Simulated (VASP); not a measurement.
# Sb in VASP: single point with PBEsol

Aim: the single point of Sb with PBEsol.

All numbers are computed with VASP 6.6.1; they aren't measurements. Logs are shortened: lines on timing, memory, paths and dates and some standing lists are left out, and cuts for length are marked.

### Step 1. The cell of the first run

The cell holds a slab with vacuum, 4 atoms: a = 4.010 Å, b = 4.010 Å, c = 37.400 Å, α = 90.00°, β = 90.00°, γ = 120.00°.

### Step 2. Single point, PBEsol

Input file INCAR:

```
SYSTEM = Sb
PREC     = Accurate       ! precision mode
ENCUT    = 520            ! plane-wave cutoff, eV
EDIFF    = 1E-6           ! SCF threshold, eV
ISMEAR   = 0              ! smearing method
SIGMA    = 0.01           ! smearing width, eV
LREAL    = .FALSE.        ! projectors in reciprocal space
LASPH    = .TRUE.         ! aspherical terms in the spheres
NELM     = 100            ! most SCF steps
ALGO     = Normal         ! electronic algorithm
ISIF     = 2              ! what is computed and relaxed
LWAVE    = .FALSE.        ! write WAVECAR
LCHARG   = .FALSE.        ! write CHGCAR
LDIPOL   = .TRUE.       
IDIPOL   = 3            
DIPOL    = 0.5 0.5 0.500
GGA      = PS             ! functional
NBANDS   = 18             ! bands
LUSENCCL = .FALSE.
```

Input file KPOINTS:

```
regular mesh
0
G
  6 6 1
  0 0 0
```

Input file POSCAR:

```
Sb
1.0
    4.0103421423      0.0000000000      0.0000000000
   -2.0051710711      3.4730581731      0.0000000000
    0.0000000000      0.0000000000     37.4000000000
Sb
4
Direct
    0.3333333333      0.6666666667      0.4487071665
    0.6666666667      0.3333333333      0.4047697972
    0.6666666667      0.3333333333      0.5952302028
    0.3333333333      0.6666666667      0.5512928335
```

Potentials or basis: VASP PAW PBE potentials, release 64 (Sb).

Command:

```
$ cat potpaw_PBE.64/Sb/POTCAR > POTCAR
$ mpirun -np 1 vasp_std > vasp.out
```

OUTCAR:

```text
SYSTEM = Sb
   PREC = Accurate
   ENCUT = 520
   EDIFF = 1E-6
   ISMEAR = 0
   LREAL = .FALSE.
   LASPH = .TRUE.
   NELM = 100
   ISIF = 2
   GGA = PS

 ion  position               nearest neighbor table
   1  0.333  0.667  0.449-   2 2.84   2 2.84   2 2.84
   2  0.667  0.333  0.405-   1 2.84   1 2.84   1 2.84
   3  0.667  0.333  0.595-   4 2.84   4 2.84   4 2.84
   4  0.333  0.667  0.551-   3 2.84   3 2.84   3 2.84

  LATTYP: Found a hexagonal cell.
 ALAT       =     4.0103421423
 C/A-ratio  =     9.3258875859

  Lattice vectors:

 A1 = (   4.0103421423,   0.0000000000,   0.0000000000)
 A2 = (  -2.0051710711,   3.4730581731,   0.0000000000)
 A3 = (   0.0000000000,   0.0000000000,  37.4000000000)

Analysis of symmetry for initial positions (statically):
=====================================================================
 Subroutine PRICEL returns:
 Original cell was already a primitive cell.

 Routine SETGRP: Setting up the symmetry group for a
 hexagonal supercell.

 Subroutine GETGRP returns: Found 12 space group operations
 (whereof 12 operations were pure point group operations)
 out of a pool of 24 trial point group operations.

The static configuration has the point symmetry D_3h.

Analysis of symmetry for dynamics (positions and initial velocities):
=====================================================================
 Subroutine PRICEL returns:
 Original cell was already a primitive cell.

 Routine SETGRP: Setting up the symmetry group for a
 hexagonal supercell.

 Subroutine GETGRP returns: Found 12 space group operations
 (whereof 12 operations were pure point group operations)
 out of a pool of 24 trial point group operations.

The dynamic configuration has the point symmetry D_3h.

 Subroutine INISYM returns: Found 12 space group operations
 (whereof 12 operations are pure point group operations),
 and found     1 'primitive' translations

----------------------------------------------------------------------------------------

                                     Primitive cell

  volume of cell :     520.9129

  direct lattice vectors                    reciprocal lattice vectors
     4.010342142  0.000000000  0.000000000     0.249355283  0.143965340 -0.000000000
    -2.005171071  3.473058173  0.000000000     0.000000000  0.287930680  0.000000000
     0.000000000  0.000000000 37.400000000     0.000000000 -0.000000000  0.026737968

  length of vectors
     4.010342142  4.010342142 37.400000000     0.287930680  0.287930680  0.026737968

  position of ions in fractional coordinates (direct lattice)
     0.333333333  0.666666667  0.448707167
     0.666666667  0.333333333  0.404769797
     0.666666667  0.333333333  0.595230203
     0.333333333  0.666666667  0.551292833

  ion indices of the primitive-cell ions
   primitive index   ion index
                 1           1
                 2           2
                 3           3
                 4           4

----------------------------------------------------------------------------------------

 KPOINTS: regular mesh

Automatic generation of k-mesh.
 Grid dimensions read from file:
 generate k-points for:    6    6    1

 Generating k-lattice:

  Cartesian coordinates                     Fractional coordinates (reciprocal lattice)
     0.041559214  0.023994223 -0.000000000     0.166666667  0.000000000  0.000000000
     0.000000000  0.047988447  0.000000000     0.000000000  0.166666667  0.000000000
     0.000000000 -0.000000000  0.026737968     0.000000000  0.000000000  1.000000000

  Length of vectors
     0.047988447  0.047988447  0.026737968

  Shift w.r.t. Gamma in fractional coordinates (k-lattice)
     0.000000000  0.000000000  0.000000000

 Subroutine IBZKPT returns following result:
 ===========================================

 Found      7 irreducible k-points:

 Following reciprocal coordinates:
            Coordinates               Weight
  0.000000  0.000000  0.000000      1.000000
  0.166667  0.000000  0.000000      6.000000
  0.333333  0.000000  0.000000      6.000000
  0.500000  0.000000  0.000000      3.000000
  0.166667  0.166667  0.000000      6.000000
  0.333333  0.166667  0.000000     12.000000
  0.333333  0.333333  0.000000      2.000000
   k-points           NKPTS =      7   k-points in BZ     NKDIM =      7   number of bands    NBANDS=     18
   number of dos      NEDOS =    301   number of ions     NIONS =      4
   total plane-waves  NPLWV = 252000
   dimension x,y,z NGX =    30 NGY =   30 NGZ =  280
   dimension x,y,z NGXF=    60 NGYF=   60 NGZF=  560
   ions per type =               4
   NGX,Y,Z   is equivalent  to a cutoff of  12.44, 12.44, 12.45 a.u.
   NGXF,Y,Z  is equivalent  to a cutoff of  24.87, 24.87, 24.89 a.u.
 SYSTEM =  Sb
   PREC   = accura    normal or accurate (medium, high low for compatibility)
   ISTART =      0    job   : 0-new  1-cont  2-samecut
   ICHARG =      2    charge: 1-file 2-atom 10-const
   ISPIN  =      1    spin polarized calculation?
   LNONCOLLINEAR =      F non collinear calculations
   LSORBIT =      F    spin-orbit coupling
   LASPH  =      T    aspherical Exc in radial PAW
   ENCUT  =  520.0 eV  38.22 Ry    6.18 a.u.   7.46  7.46 69.54*2*pi/ulx,y,z
   NELM   =    100;   NELMIN=  2; NELMDL= -5     # of ELM steps
   EDIFF  = 0.1E-05   stopping-criterion for ELM
   LREAL  =      F    real-space projection
   EDIFFG = 0.1E-04   stopping-criterion for IOM
   NSW    =      0    number of steps for IOM
   IBRION =     -1    ionic relax: 0-MD 1-quasi-New 2-CG
   NFREE  =      0    steps in history (QN), initial steepest desc. (CG)
   ISIF   =      2    stress and relaxation
   ISYM   =      2    0-nonsym 1-usesym 2-fastsym
   POTIM  = 0.5000    time-step for ionic-motion
   TEBEG  =    0.0;   TEEND  =   0.0 temperature during run
   PSTRESS=    0.0 pullay stress
   NELECT =      20.0000    total number of electrons
   NUPDOWN=      -1.0000    fix difference up-down
   EMIN   =  10.00;   EMAX   =-10.00  energy-range for DOS
   EFERMI =   0.00;   METHOD = LEGACY
   ISMEAR =     0;   SIGMA  =   0.01  broadening in eV -4-tet -1-fermi 0-gaus
   EFERMI_NEDOS =   21; number of points for ismear=-14 and -15
   IALGO  =     38    algorithm
   IMIX   =      4    mixing-type and parameters
     AMIX     =   0.40;   BMIX     =  1.00
     AMIX_MAG =   1.60;   BMIX_MAG =  1.00
  volume/ion in A,a.u.               =     130.23       878.82
  Fermi-wavevector in a.u.,A,eV,Ry     =   0.552285  1.043667  4.150029  0.305019
  Thomas-Fermi vector in A             =   1.584658
   LORBIT       =      0    0 simple, 1 ext, 2 COOP (PROOUT), +10 PAW based schemes
   GGA     = PS    functional components
   LHFCALC =     F    Hartree Fock is set to
   AEXX    =    0.0000 exact exchange contribution
   IVDW    =     0    specifies the selected vdW correction
   LEPSILON=     F    determine dielectric tensor
   LRPA    =     F    only Hartree local field effects (RPA)
 non-spin polarized calculation
 Gauss-broadening in eV      SIGMA  =   0.01
  energy-cutoff  :      520.00
  volume of cell :      520.91
 maximum number of plane-waves:     14091
 NGX is ok and might be reduce to    30
   NGX = 15   NGY = 15   NGZ =139

 dipolmoment           0.000000      0.000000      0.000000 electrons x Angstroem

 number of electron      19.9999998 magnetization

 dipolmoment           0.000000      0.000000     -0.000000 electrons x Angstroem

 Free energy of the ion-electron system (eV)
  ---------------------------------------------------
  ext. energy  EPLUGINS =         0.00000000
  ---------------------------------------------------
  free energy    TOTEN  =       -17.40806059 eV

  energy without entropy =      -17.40806059  energy(sigma->0) =      -17.40806059

 E-fermi :  -2.0215     XC(G=0):  -2.7199

 val. band max:       -2.0647426834   @ k =   0.0000   0.0000   0.0000
 cond. band min:      -1.3463829147   @ k =   0.3333   0.0000   0.0000
 fundamental gap:      0.7183597686
 Fermi energy:        -2.0215437335

 k-point     1 :       0.0000    0.0000    0.0000
  band No.  band energies     occupation
      1     -13.9555      2.00000
      2     -13.8859      2.00000
      3      -8.9461      2.00000
      4      -8.4489      2.00000
      5      -3.6676      2.00000
      6      -2.3228      2.00000
[... 10 lines left out ...]
     17       2.2098      0.00000
     18       2.3147      0.00000

 k-point     2 :       0.1667    0.0000    0.0000
  band No.  band energies     occupation
      1     -13.6386      2.00000
      2     -13.5675      2.00000
      3      -8.8833      2.00000
      4      -8.4400      2.00000
      5      -4.2496      2.00000
      6      -4.0274      2.00000
[... 10 lines left out ...]
     17       2.5682      0.00000
     18       2.6677      0.00000

 k-point     3 :       0.3333    0.0000    0.0000
  band No.  band energies     occupation
      1     -12.7418      2.00000
      2     -12.6653      2.00000
      3      -9.2797      2.00000
      4      -9.0465      2.00000
      5      -5.7343      2.00000
      6      -5.3353      2.00000
[... 10 lines left out ...]
     17       2.9454      0.00000
     18       3.4649      0.00000

 k-point     4 :       0.5000    0.0000    0.0000
  band No.  band energies     occupation
      1     -11.8533      2.00000
      2     -11.7683      2.00000
      3     -10.2120      2.00000
      4     -10.0808      2.00000
      5      -5.6528      2.00000
      6      -5.1864      2.00000
[... 10 lines left out ...]
     17       2.2636      0.00000
     18       3.4556      0.00000

 k-point     5 :       0.1667    0.1667    0.0000
  band No.  band energies     occupation
      1     -13.0256      2.00000
      2     -12.9510      2.00000
      3      -9.0301      2.00000
      4      -8.7268      2.00000
      5      -5.2960      2.00000
      6      -4.9395      2.00000
[... 10 lines left out ...]
     17       3.0855      0.00000
     18       3.1527      0.00000

 k-point     6 :       0.3333    0.1667    0.0000
  band No.  band energies     occupation
      1     -11.9538      2.00000
      2     -11.8696      2.00000
      3      -9.9589      2.00000
      4      -9.8137      2.00000
      5      -5.6439      2.00000
      6      -5.3725      2.00000
[... 10 lines left out ...]
     17       3.0444      0.00000
     18       3.8678      0.00000

 k-point     7 :       0.3333    0.3333    0.0000
  band No.  band energies     occupation
      1     -10.9603      2.00000
      2     -10.8427      2.00000
      3     -10.8342      2.00000
      4     -10.7637      2.00000
      5      -6.0913      2.00000
      6      -5.9996      2.00000
[... 10 lines left out ...]
     17       3.8855      0.00000
     18       5.1210      0.00000

------------------------ aborting loop because EDIFF is reached ----------------------------------------

 vacuum level on the upper side and lower side of the slab       (xc-potential included)        -0.005        -0.005

  FORCE on cell =-STRESS in cart. coord.  units (eV):
  Direction    XX          YY          ZZ          XY          YZ          ZX
  --------------------------------------------------------------------------------------
  -------------------------------------------------------------------------------------
  Total        1.2644320      1.2644320      1.1590995      0.0000000      0.0000000      0.0000000
  in kB        3.8890270      3.8890270      3.5650548      0.0000000      0.0000000      0.0000000
  external PRESSURE =       3.7810363 kB  Pullay stress =       0.0000000 kB

 VOLUME and BASIS-vectors are now :
 -----------------------------------------------------------------------------
  energy-cutoff  :      520.00
  volume of cell :      520.91
      direct lattice vectors                 reciprocal lattice vectors
     4.010342142  0.000000000  0.000000000     0.249355283  0.143965340 -0.000000000
    -2.005171071  3.473058173  0.000000000     0.000000000  0.287930680  0.000000000
     0.000000000  0.000000000 37.400000000     0.000000000 -0.000000000  0.026737968

 POSITION                                       TOTAL-FORCE (eV/Angst)
 -----------------------------------------------------------------------------------
     -0.00000      2.31537     16.78165         0.000000     -0.000000      0.056675
      2.00517      1.15769     15.13839        -0.000000      0.000000     -0.193786
      2.00517      1.15769     22.26161        -0.000000      0.000000      0.193786
     -0.00000      2.31537     20.61835         0.000000     -0.000000     -0.056675
 -----------------------------------------------------------------------------------
    total drift:                               -0.000000      0.000000      0.000000

  FREE ENERGIE OF THE ION-ELECTRON SYSTEM (eV)
  ---------------------------------------------------
  free  energy   TOTEN  =       -17.4080605863 eV

  energy  without entropy=      -17.4080605863  energy(sigma->0) =      -17.40806059

 vacuum level on the upper side and lower side of the slab         2.630         2.630
```

It took 27 s on 1 × NVIDIA H100 80GB with 1 thread of AMD EPYC 7R13 (Zen 3), shared host; peak memory 1.5 GiB.

What came out:

* Free energy: -17.4081 eV
* Largest force: 0.194 eV/Å
* Band gap on the k mesh: 0.72 eV, indirect (least direct gap 1.40 eV)

Forces in eV/Å, atoms in the order of the input:
```
Sb   0.000  0.000  0.057
Sb   0.000  0.000 -0.194
Sb   0.000  0.000  0.194
Sb   0.000  0.000 -0.057
```

Caveat: the PAW data sets were made with another functional, which shifts forces and pressure a little; spin-orbit coupling is left out, which moves the levels of the heavy elements.
